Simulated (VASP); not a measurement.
## Ta3Ag4N4 (an interface model): relaxation of the atoms with PBEsol+D3(BJ)

Ta3Ag4N4 (an interface model):

```xyz
11
Lattice="2.9093 0.0000 0.0000 -1.4546 2.5195 0.0000 0.0000 0.0000 29.3979" Properties=species:S:1:pos:R:3 pbc="T T T"
N     0.0000    1.6797    6.0000
N     0.0000    1.6797    8.8497
N     0.0000    1.6797   11.6994
N     0.0000    1.6797   14.5491
Ta    0.0000    0.0000    7.4249
Ta    0.0000    0.0000   10.2746
Ta    0.0000    0.0000   13.1243
Ag    0.0000    1.6797   16.6491
Ag    2.9093    0.0000   18.8986
Ag    1.4546    0.8398   21.1483
Ag    0.0000    1.6797   23.3979
```

The cell was built by a generator and needn't be a form met in nature.

```json
{"Program": "VASP 6.6.1", "Task": "relaxation of the atoms", "Functional": "PBEsol", "Dispersion": "D3(BJ)", "Potentials or basis": "VASP PAW PBE potentials, release 64 (N, Ta_pv, Ag)", "Cutoff": "520 eV", "k mesh": "13 × 13 × 1", "Occupations": "methfessel-paxton, width 0.1 eV", "Spin": "no spin polarisation", "Dipole correction": "yes", "Atoms held fixed (from 0)": "[0]", "Further INCAR settings": "ALGO = Normal; EDIFF = 1e-06; IBRION = 2; EDIFFG = -0.02; NSW = 90"}
```

The energy gained by relaxing is 195.7 meV/atom. The ionic steps are 56, the band gap on the k mesh is none (metal or under the smearing width) and the dispersion energy per atom is -0.393 eV.

Step by step:
```csv
step,energy change (eV),largest force (eV/Å),pressure (GPa)
1,0.0000,7.3256,-4.28
3,-1.6251,3.3822,-2.85
5,-1.7451,1.9668,-2.98
7,-1.8058,1.7880,-2.87
9,-1.8807,1.4764,-2.73
11,-1.9669,0.6928,-1.72
13,-2.0046,0.5655,-1.63
15,-2.0301,0.6899,-0.94
17,-2.0386,0.5620,-0.60
19,-2.0523,0.4708,-0.57
21,-2.0642,0.6090,-0.24
23,-2.0814,0.2986,-0.30
25,-2.1007,0.6165,0.06
27,-2.1294,0.2737,1.21
29,-2.1345,0.2228,1.14
31,-2.1445,0.2711,1.35
33,-2.1490,0.1313,1.49
35,-2.1503,0.0759,1.59
37,-2.1510,0.0841,1.64
39,-2.1513,0.0917,1.66
41,-2.1515,0.0657,1.70
43,-2.1518,0.0666,1.76
45,-2.1522,0.0626,1.82
47,-2.1525,0.0727,1.86
49,-2.1526,0.0926,1.91
51,-2.1528,0.0485,1.94
53,-2.1530,0.0396,1.98
55,-2.1530,0.0439,2.00
56,-2.1531,0.0418,2.02
```

Final structure:
```cif
data_structure
_symmetry_space_group_name_H-M 'P 1'
_symmetry_Int_Tables_number 1
_cell_length_a 2.9093
_cell_length_b 2.9093
_cell_length_c 29.3979
_cell_angle_alpha 90.000
_cell_angle_beta 90.000
_cell_angle_gamma 120.000
_cell_volume 215.48
loop_
_atom_site_label
_atom_site_type_symbol
_atom_site_fract_x
_atom_site_fract_y
_atom_site_fract_z
_atom_site_occupancy
N1 N 0.33333 0.66667 0.20410 1
N2 N 0.33333 0.66667 0.29305 1
N3 N 0.33333 0.66667 0.38760 1
N4 N 0.33333 0.66667 0.47738 1
Ta1 Ta 0.00000 0.00000 0.24024 1
Ta2 Ta 0.00000 0.00000 0.34029 1
Ta3 Ta 0.00000 0.00000 0.43873 1
Ag1 Ag 0.33333 0.66667 0.54991 1
Ag2 Ag 0.00000 0.00000 0.62560 1
Ag3 Ag 0.66667 0.33333 0.70262 1
Ag4 Ag 0.33333 0.66667 0.77946 1
```

Levels at points of the mesh, in eV from the Fermi level:
```
           k point  band 45  band 46  band 47  band 48  band 49  band 50  band 51  band 52  band 53  band 54
(0.00, 0.00, 0.00)    -3.10    -2.83    -2.83    -2.39    -0.64    -0.03     1.03     1.03     1.60     2.54
```

Wall time 89 min on 4 MPI ranks on Intel(R) Xeon(R) Platinum 8259CL CPU @ 2.50GHz (Skylake/Cascade Lake), with other jobs on the host, peak memory 0.54 GiB a rank.

Caveat: the PAW data sets were made with another functional, which shifts forces and pressure a little. Spin-orbit coupling is left out, which matters for the levels of Ta.
